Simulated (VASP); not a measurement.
# A VASP study of BeSi2 (PBE): structure first, properties next

Wanted: the relaxed cell of BeSi2 and its properties. The steps: rough relaxation of the start cell, relaxing cell and atoms (PBE), density, ELF and potential (PBE), bands along the symmetry lines (PBE) and total and projected DOS (PBE). The cell is invented: it takes the structure of COD entry 1522125, SrC2 (space group 139 there), with all of its atoms replaced by other elements, volume scaled by an estimate. It may not be a known or stable phase. Left out of this account: at least 1 further run (elastic: elastic constants of a metal on too coarse a mesh).

Calculated with VASP 6.6.1; PBE; plane waves and PAW (Si, Be); invented cell.

## 1. Starting point

Before any relaxation, the start is as follows. Symmetry: I4/mmm, No. 139, tetragonal system. Conventional cell: a = 3.803 Å, b = 3.803 Å, c = 6.253 Å, α = 90.00°, β = 90.00°, γ = 90.00°. Nearest to Si lie 1 Si at 1.10 Å and 1 Be at 2.58 Å. Be has 2 Si at 2.58 Å nearest. It derives from SrC2. It takes the structure of COD entry 1522125, SrC2 (space group 139 there), with all of its atoms replaced by other elements, volume scaled by an estimate. Farther neighbours are not listed.

## 2. Rough relaxation of the start cell

The start is only an estimate, so a cheap relaxation brings it near a minimum before any careful run. PBE, the usual starting point, adds the gradient of the density.

The input, INCAR:

```
SYSTEM = BeSi2
PREC = Normal
ENCUT = 400
EDIFF = 1E-05
NELM = 60
ISMEAR = 0
SIGMA = 0.05
LREAL = .FALSE.
ALGO = Fast
GGA = PE
NBANDS = 11
LORBIT = 11
LWAVE = .FALSE.
LCHARG = .FALSE.
IBRION = 2
NSW = 40
ISIF = 3
EDIFFG = -0.04
```

The input, POSCAR:

```
BeSi2
1.0
   -1.9012530000      1.9012530000      3.1266260000
    1.9012530000     -1.9012530000      3.1266260000
    1.9012530000      1.9012530000     -3.1266260000
Si Be
2 1
Direct
    0.4120000000      0.4120000000      0.0000000000
    0.5880000000      0.5880000000      0.0000000000
    0.0000000000      0.0000000000      0.0000000000
```

The input, KPOINTS:

```
Automatic mesh
0
Gamma
6 6 6
0 0 0
```

The projector-augmented-wave data sets are Si and Be (PBE family, release 64).

Started as:

```sh
$ mpirun -np 1 vasp_std
```

What it wrote:

```text
[banner, memory and clock lines left out]
running    1 mpi-ranks, on    1 nodes
 distrk:  each k-point on    1 cores,    1 groups
 distr:  one band on    1 cores,    1 groups

 POSCAR found type information on POSCAR SiBe
 POSCAR found :  2 types and       3 ions
 LDA part: xc-table for (Slater+PW92), standard interpolation
|                                                                             |
|           W    W    AA    RRRRR   N    N  II  N    N   GGGG   !!!           |
|           W    W   A  A   R    R  NN   N  II  NN   N  G    G  !!!           |
|           W    W  A    A  R    R  N N  N  II  N N  N  G       !!!           |
|           W WW W  AAAAAA  RRRRR   N  N N  II  N  N N  G  GGG   !            |
|           WW  WW  A    A  R   R   N   NN  II  N   NN  G    G                |
|           W    W  A    A  R    R  N    N  II  N    N   GGGG   !!!           |
|                                                                             |
|     The distance between some ions is very small. Please check the          |
|     nearest-neighbor list in the OUTCAR file.                               |
|     I HOPE YOU KNOW WHAT YOU ARE DOING!                                     |
|                                                                             |

 POSCAR, INCAR and KPOINTS ok, starting setup
 FFT: planning ... GRIDC
 FFT: planning ... GRID_SOFT
 FFT: planning ... GRID
 WAVECAR not read
 entering main loop
       N       E                     dE             d eps       ncg     rms          rms(c)
DAV:   1     0.593324138583E+02    0.59332E+02   -0.37397E+03   660   0.615E+02
DAV:   2     0.296828673137E+02   -0.29650E+02   -0.28400E+02   869   0.105E+02
DAV:   3     0.278013099282E+02   -0.18816E+01   -0.18748E+01   913   0.273E+01
DAV:   4     0.277624854607E+02   -0.38824E-01   -0.38805E-01   878   0.455E+00
DAV:   5     0.277616122307E+02   -0.87323E-03   -0.87320E-03   995   0.576E-01    0.143E+01
RMM:   6     0.305202420769E+02    0.27586E+01   -0.32134E+00   660   0.790E+00    0.828E+00
RMM:   7     0.306706262505E+02    0.15038E+00   -0.15521E+00   660   0.581E+00    0.404E+00
RMM:   8     0.306871620687E+02    0.16536E-01   -0.23799E-01   660   0.304E+00    0.714E-01
RMM:   9     0.307007364882E+02    0.13574E-01   -0.67426E-02   660   0.148E+00    0.314E-01
RMM:  10     0.307004793527E+02   -0.25714E-03   -0.14172E-02   713   0.770E-01    0.303E-01
RMM:  11     0.307005368801E+02    0.57527E-04   -0.16094E-03   691   0.257E-01    0.261E-01
RMM:  12     0.307009289391E+02    0.39206E-03   -0.13179E-03   660   0.179E-01    0.685E-02
RMM:  13     0.307009514593E+02    0.22520E-04   -0.12666E-04   655   0.793E-02    0.570E-02
RMM:  14     0.307009468819E+02   -0.45775E-05   -0.43592E-05   594   0.407E-02
   1 F= 0.30700947E+02 E0= 0.30701157E+02  d E =0.307009E+02
 curvature:   0.00 expect dE= 0.000E+00 dE for cont linesearch  0.000E+00
 trial: gam= 0.00000 g(F)=  0.182E+04 g(S)=  0.344E+03 ort = 0.000E+00 (trialstep = 0.100E+01)
 search vector abs. value=  0.217E+04
 bond charge predicted
       N       E                     dE             d eps       ncg     rms          rms(c)
DAV:   1    -0.117416316054E+03   -0.14812E+03   -0.11484E+03   809   0.141E+02    0.209E+01
RMM:   2    -0.544365822091E+02    0.62980E+02   -0.96123E+01   768   0.435E+01    0.146E+01
RMM:   3     0.462991234218E+01    0.59066E+02   -0.16343E+02   958   0.566E+01    0.786E+00
RMM:   4     0.567292563685E+01    0.10430E+01   -0.32556E+01   775   0.223E+01    0.436E+00
RMM:   5     0.706209187264E+01    0.13892E+01   -0.97771E+00   771   0.133E+01    0.253E+00
RMM:   6     0.746352219645E+01    0.40143E+00   -0.75122E+00   772   0.117E+01    0.175E+00
RMM:   7     0.749221399142E+01    0.28692E-01   -0.73947E-01   781   0.696E+00    0.154E+00
RMM:   8     0.788608045303E+01    0.39387E+00    0.22992E-01   771   0.540E+00    0.656E-01
RMM:   9     0.799996764962E+01    0.11389E+00    0.29325E-01   803   0.408E+00    0.741E-01
RMM:  10     0.797342257585E+01   -0.26545E-01    0.20940E-01   814   0.238E+00    0.103E+00
RMM:  11     0.810666975401E+01    0.13325E+00    0.48728E-01   800   0.189E+00    0.830E-01
RMM:  12     0.842295379996E+01    0.31628E+00    0.12151E+00   786   0.337E+00    0.686E-01
RMM:  13     0.829559866701E+01   -0.12736E+00    0.20965E-01   767   0.205E+00    0.849E-01
RMM:  14     0.835997067264E+01    0.64372E-01    0.29910E-01   832   0.120E+00    0.889E-01
RMM:  15     0.816155969309E+01   -0.19841E+00    0.90773E-02   782   0.173E+00    0.105E+00
RMM:  16     0.855350970432E+01    0.39195E+00    0.50689E-01   789   0.301E+00    0.839E-01
RMM:  17     0.835673029027E+01   -0.19678E+00    0.25146E+00   869   0.610E+00    0.157E+00
RMM:  18     0.855723630129E+01    0.20051E+00    0.97315E-01   811   0.357E+00    0.120E+00
RMM:  19     0.863741986893E+01    0.80184E-01    0.11744E-01   817   0.187E+00    0.100E+00
RMM:  20     0.856099641559E+01   -0.76423E-01    0.20232E-01   815   0.151E+00    0.110E+00
RMM:  21     0.852000258635E+01   -0.40994E-01    0.41772E-02   833   0.122E+00    0.117E+00
RMM:  22     0.849154925142E+01   -0.28453E-01   -0.62280E-02   837   0.982E-01    0.120E+00
RMM:  23     0.837331925770E+01   -0.11823E+00    0.16501E-01   811   0.131E+00    0.128E+00
RMM:  24     0.845129169545E+01    0.77972E-01   -0.10405E-01   799   0.117E+00    0.118E+00
RMM:  25     0.857223503930E+01    0.12094E+00    0.36818E-01   839   0.162E+00    0.947E-01
RMM:  26     0.833076108471E+01   -0.24147E+00    0.59144E-01   858   0.215E+00    0.122E+00
RMM:  27     0.822155407643E+01   -0.10921E+00    0.51295E-01   842   0.161E+00    0.127E+00
RMM:  28     0.781676016166E+01   -0.40479E+00    0.42956E-01   890   0.213E+00    0.215E+00
RMM:  29     0.799375788281E+01    0.17700E+00    0.74285E-01   839   0.161E+00    0.158E+00
RMM:  30     0.802379518224E+01    0.30037E-01    0.14500E-01   852   0.104E+00    0.139E+00
[...]
RMM:  49     0.830872593557E+01   -0.86174E-02   -0.10588E-01   849   0.690E-01    0.745E-01
RMM:  50     0.828647185159E+01   -0.22254E-01    0.24430E-02   856   0.686E-01    0.750E-01
RMM:  51     0.837875147003E+01    0.92280E-01    0.35307E-01   937   0.136E+00    0.339E-01
RMM:  52     0.838172239857E+01    0.29709E-02    0.16840E-01   894   0.845E-01    0.354E-01
RMM:  53     0.838442035863E+01    0.26980E-02    0.57988E-02   853   0.527E-01    0.356E-01
RMM:  54     0.838505858507E+01    0.63823E-03   -0.62913E-02   829   0.458E-01    0.301E-01
RMM:  55     0.838097501862E+01   -0.40836E-02    0.74445E-02   844   0.484E-01    0.349E-01
RMM:  56     0.837834959446E+01   -0.26254E-02   -0.23249E-02   843   0.343E-01    0.349E-01
RMM:  57     0.838690515273E+01    0.85556E-02   -0.20946E-02   884   0.509E-01    0.303E-01
RMM:  58     0.838630783987E+01   -0.59731E-03    0.99663E-04   822   0.308E-01    0.300E-01
RMM:  59     0.838781296476E+01    0.15051E-02    0.17457E-03   831   0.323E-01    0.256E-01
RMM:  60     0.838689296361E+01   -0.92000E-03   -0.61426E-03   839   0.278E-01
|                                                                             |
|           W    W    AA    RRRRR   N    N  II  N    N   GGGG   !!!           |
|           W    W   A  A   R    R  NN   N  II  NN   N  G    G  !!!           |
|           W    W  A    A  R    R  N N  N  II  N N  N  G       !!!           |
|           W WW W  AAAAAA  RRRRR   N  N N  II  N  N N  G  GGG   !            |
|           WW  WW  A    A  R   R   N   NN  II  N   NN  G    G                |
|           W    W  A    A  R    R  N    N  II  N    N   GGGG   !!!           |
|                                                                             |
|     The electronic self-consistency was not achieved in the given           |
|     number of steps (NELM). The forces and other quantities evaluated       |
|     might not be reliable so examine the results carefully. If you find     |
|     spurious results, we suggest increasing NELM, if you were close to      |
|     convergence or switching to a different ALGO or adjusting the           |
|     density mixing parameters otherwise.                                    |
|                                                                             |

   2 F= 0.83868930E+01 E0= 0.83886327E+01  d E =-.223141E+02
[... from here on, the cycles between the ionic steps are left out ...]
   3 F= -.44394950E+01 E0= -.44350400E+01  d E =-.351404E+02
   4 F= -.46815135E+01 E0= -.46793547E+01  d E =-.353825E+02
   5 F= 0.34759160E+03 E0= 0.34759292E+03  d E =0.316891E+03
   6 F= -.11345092E+02 E0= -.11344208E+02  d E =-.420460E+02
   7 F= -.11519651E+02 E0= -.11518734E+02  d E =-.422206E+02
   8 F= -.12051094E+02 E0= -.12049875E+02  d E =-.427520E+02
   9 F= 0.22529023E+03 E0= 0.22529060E+03  d E =0.194589E+03
  10 F= -.12099594E+02 E0= -.12096314E+02  d E =-.428005E+02
  11 F= -.12830380E+02 E0= -.12829036E+02  d E =-.730786E+00
  12 F= -.13136835E+02 E0= -.13135139E+02  d E =-.103724E+01
  13 F= -.13155656E+02 E0= -.13153699E+02  d E =-.105606E+01
  14 F= -.13160489E+02 E0= -.13158537E+02  d E =-.106090E+01
  15 F= -.13257764E+02 E0= -.13257291E+02  d E =-.972746E-01
  16 F= -.13266151E+02 E0= -.13265732E+02  d E =-.105662E+00
  17 F= -.13274019E+02 E0= -.13273479E+02  d E =-.786795E-02
  18 F= -.13274588E+02 E0= -.13274072E+02  d E =-.843732E-02
 curvature:  -0.38 expect dE=-0.156E-03 dE for cont linesearch -0.403E-08
 trial: gam= 0.01509 g(F)=  0.320E-03 g(S)=  0.908E-04 ort = 0.159E-04 (trialstep = 0.898E+00)
 search vector abs. value=  0.417E-03
 bond charge predicted
       N       E                     dE             d eps       ncg     rms          rms(c)
DAV:   1    -0.132748335803E+02   -0.24336E-03   -0.40416E-03   738   0.353E-01    0.254E-02
RMM:   2    -0.132748313951E+02    0.21851E-05   -0.10978E-04   639   0.811E-02    0.161E-02
RMM:   3    -0.132748268905E+02    0.45046E-05   -0.15907E-05   455   0.312E-02
  19 F= -.13274827E+02 E0= -.13274298E+02  d E =-.238604E-03
 trial-energy change:   -0.000239  1 .order   -0.000233   -0.000370   -0.000097
 step:   1.2185(harm=  1.2185)  dis= 0.00330  next Energy=   -13.274839 (dE=-0.251E-03)
 reached required accuracy - stopping structural energy minimisation
```

It took 38 s on 1 MPI rank of AMD EPYC 9R45, shared host; peak memory 0.1 GiB.

The logs omit lines about the potential files and the build; timing stands in the text.

From OUTCAR (step 2):

```text
ion  position               nearest neighbor table
   1  0.412  0.412  0.000-   2 1.10   3 2.58   3 2.74   3 2.74   3 2.74   3 2.74
   2  0.588  0.588  0.000-   1 1.10   3 2.58   3 2.74   3 2.74   3 2.74   3 2.74
   3  0.000  0.000  0.000-   1 2.58   2 2.58   2 2.74   1 2.74   2 2.74   2 2.74   2 2.74   1 2.74
                             1 2.74   1 2.74

  LATTYP: Found a body centered tetragonal cell.
 ALAT       =     3.8025060000
 C/A-ratio  =     1.6445081217

 Subroutine GETGRP returns: Found 16 space group operations
 (whereof 16 operations were pure point group operations)

The static configuration has the point symmetry D_4h.

 Found     30 irreducible k-points:

   k-points           NKPTS =     30   k-points in BZ     NKDIM =     30   number of bands    NBANDS=     11

   dimension x,y,z NGX =    20 NGY =   20 NGZ =   20
   dimension x,y,z NGXF=    40 NGYF=   40 NGZF=   40

   ENCUT  =  400.0 eV  29.40 Ry    5.42 a.u.   6.72  6.72  6.72*2*pi/ulx,y,z

   NELECT =      10.0000    total number of electrons

 k-points in reciprocal lattice and weights: Automatic mesh
   0.00000000  0.00000000  0.00000000       0.005
   0.16666667  0.00000000  0.00000000       0.037
   0.33333333  0.00000000  0.00000000       0.037
   0.50000000  0.00000000 -0.00000000       0.019
   0.16666667  0.16666667  0.00000000       0.037
   0.33333333  0.16666667  0.00000000       0.074
   0.50000000  0.16666667 -0.00000000       0.074
  -0.33333333  0.16666667  0.00000000       0.074
  -0.16666667  0.16666667  0.00000000       0.019
[...]
-0.33333333 -0.33333333  0.33333333       0.009
   0.50000000  0.50000000  0.50000000       0.005

 average (electrostatic) potential at core
       1 -80.7099       2 -80.7099       3 -31.3727

 E-fermi :   9.2820

 k-point     1 :       0.0000    0.0000    0.0000
  band No.  band energies     occupation
      1      -4.7071      2.00000
      2       5.9723      2.00000
      3       6.0689      2.00000
      4       9.0308      2.00000
      5       9.0308      2.00000
      6      10.4458      0.00000
      7      10.4792      0.00000
      8      10.4792      0.00000
      9      12.8216      0.00000
     10      13.9783      0.00000
    ...

 k-point     2 :       0.1667    0.0000    0.0000
  band No.  band energies     occupation
      1      -4.2776      2.00000
      2       4.7056      2.00000
      3       5.6839      2.00000
      4       7.8449      2.00000
      5       9.0226      2.00000
      6       9.3165      0.33042
      7      11.3342      0.00000
      8      11.7398      0.00000
      9      14.6957      0.00000
     10      15.1380      0.00000
    ...

 k-point     3 :       0.3333    0.0000    0.0000
  band No.  band energies     occupation
      1      -3.0046      2.00000
      2       2.1284      2.00000
      3       4.1155      2.00000
      4       6.9231      2.00000
      5       9.5109      0.00000
      6      10.9024      0.00000
      7      12.8384      0.00000
      8      13.0615      0.00000
      9      13.4030      0.00000
    ...

  Total        0.0011223      0.0011223      0.0298304      0.0000000     -0.0000000      0.0000000
  in kB        0.0474089      0.0474089      1.2600838      0.0000000     -0.0000000      0.0000000
  external PRESSURE =       0.4516339 kB  Pullay stress =       0.0000000 kB

  energy-cutoff  :      400.00
  volume of cell :       37.93
      direct lattice vectors                 reciprocal lattice vectors
    -1.633468395  1.633468395  3.553767819     0.000000000  0.306097138  0.140695742
     1.633468395 -1.633468395  3.553767819     0.306097138  0.000000000  0.140695742
     1.633468395  1.633468395 -3.553767819     0.306097138  0.306097138  0.000000000

 POSITION                                       TOTAL-FORCE (eV/Angst)
 -----------------------------------------------------------------------------------
      0.00000      0.00000      4.79588        -0.000000     -0.000000      0.021574
      0.00000      0.00000      2.31166         0.000000      0.000000     -0.021574
      0.00000      0.00000      0.00000         0.000000      0.000000     -0.000000
 -----------------------------------------------------------------------------------
    total drift:                                0.000000      0.000000      0.000000

  FREE ENERGIE OF THE ION-ELECTRON SYSTEM (eV)
  ---------------------------------------------------
  free  energy   TOTEN  =       -13.2748268905 eV

  energy  without entropy=      -13.2737690795  energy(sigma->0) =      -13.27429799

 reached required accuracy - stopping structural energy minimisation

 total charge
# of ion       s       p       d       tot
------------------------------------------
    1        0.781   0.817   0.000   1.598
    2        0.781   0.817   0.000   1.598
    3        0.392   0.548   0.000   0.941
--------------------------------------------------
tot          1.954   2.183   0.000   4.137

[... 3 further parts left out ...]
```

CONTCAR:

```
BeSi2
   1.00000000000000
    -1.6334683952635460    1.6334683952635460    3.5537678185840158
     1.6334683952635460   -1.6334683952635460    3.5537678185840158
     1.6334683952635460    1.6334683952635460   -3.5537678185840158
  Si              Be
     2     1
Direct
     0.6747599658007848    0.6747599658007848    0.0000000000000000
     0.3252400341992152    0.3252400341992152    0.0000000000000000
     0.0000000000000001    0.0000000000000001    0.0000000000000000
```

The k-mesh is coarse for a metal. In some ionic steps the electronic loop met its limit (NELM), so the energies of those steps, and differences from them, are uncertain. This relaxation is a rough one on cheap settings, only to bring the start near its minimum. After so large a change of volume the plane waves of the start cell no longer fit, so the final stress carries a basis-set error. The run keeps the 16 symmetry operations of its start, so it cannot find a distortion of lower symmetry.

Relaxation path:

```csv
step,energy less that of the first step (eV),largest force (eV/Å),pressure (GPa),volume (Å³)
1,0.0000,137.4440,170.01,45.21
2,-22.3141,0.0769,2.30,145.80
3,-35.1404,0.3772,-8.35,145.70
4,-35.3825,0.6262,-8.69,143.76
5,316.8907,1296.5750,281.16,95.45
6,-42.0460,3.4324,2.03,51.32
7,-42.2206,3.0571,0.42,51.52
8,-42.7520,1.2398,-6.82,52.96
9,194.5893,756.3203,274.17,74.38
10,-42.8005,1.1225,-12.67,53.11
11,-43.5313,1.0776,-8.51,44.80
12,-43.8378,0.7370,-0.92,39.01
13,-43.8566,0.5989,5.57,36.57
14,-43.8614,0.7054,3.19,37.37
15,-43.9587,0.2014,3.22,36.85
16,-43.9671,0.0625,2.93,36.97
17,-43.9750,0.0898,-0.61,38.13
18,-43.9755,0.0576,0.09,37.88
19,-43.9758,0.0216,0.05,37.93
```

| cell as run | before | after | change |
| --- | --- | --- | --- |
| a (Å) | 4.124 | 4.239 | +2.8 % |
| b (Å) | 4.124 | 4.239 | +2.8 % |
| c (Å) | 4.124 | 4.239 | +2.8 % |
| α (°) | 125.09 | 134.67 | +7.7 % |
| β (°) | 125.09 | 134.67 | +7.7 % |
| γ (°) | 81.39 | 66.05 | -18.8 % |
| volume (Å³/atom) | 15.07 | 12.64 | -16.1 % |

The atoms that moved most (Å, as changes of fractional coordinates times the final cell):

```csv
atom,dx,dy,dz,length
Si1,0.000,0.000,1.868,1.868
Si2,0.000,0.000,-1.868,1.868
```

Final coordinates:

```xyz
3
Lattice="-1.6335 1.6335 3.5538 1.6335 -1.6335 3.5538 1.6335 1.6335 -3.5538" Properties=species:S:1:pos:R:3 pbc="T T T"
Si    0.0000    0.0000    4.7959
Si    0.0000    0.0000    2.3117
Be    0.0000    0.0000    0.0000
```

Numbers from this step:

| Item | Value |
| --- | --- |
| electrons | 10 |
| bands | 11 |
| irreducible k-points | 30 |
| symmetry operations | 16 |
| free energy (TOTEN) | -13.27 eV |
| energy at zero smearing | -13.27 eV |
| Fermi energy | 9.282 eV |
| pressure | 0.04516 GPa |
| metallic, judged on the points sampled | yes |
| SCF cycles over all ionic steps | 217 |

It ends with a largest force of 0.022 eV/Å and a pressure of 0.05 GPa.

(Continued in part 2 of 3.)

[Lines on the potential files, build, host, timing and source positions are cut from VASP's logs without a mark.]

[Logs are printed without paths, hosts, clocks, repeated set-up lines and the standing remarks that a program may print on its own settings, such as how far it seeks lower states.]

[Hosts, paths, dates, database ids (printed as entryN), source tags and the programs' standing remarks are cut or masked in the printed files.]

[A measured line is paired with the nearest computed mode of its activity, which favours agreement.]

[In band tables of VASP the shares of atoms and orbitals are scaled to a sum of 1 inside the atoms' spheres.]
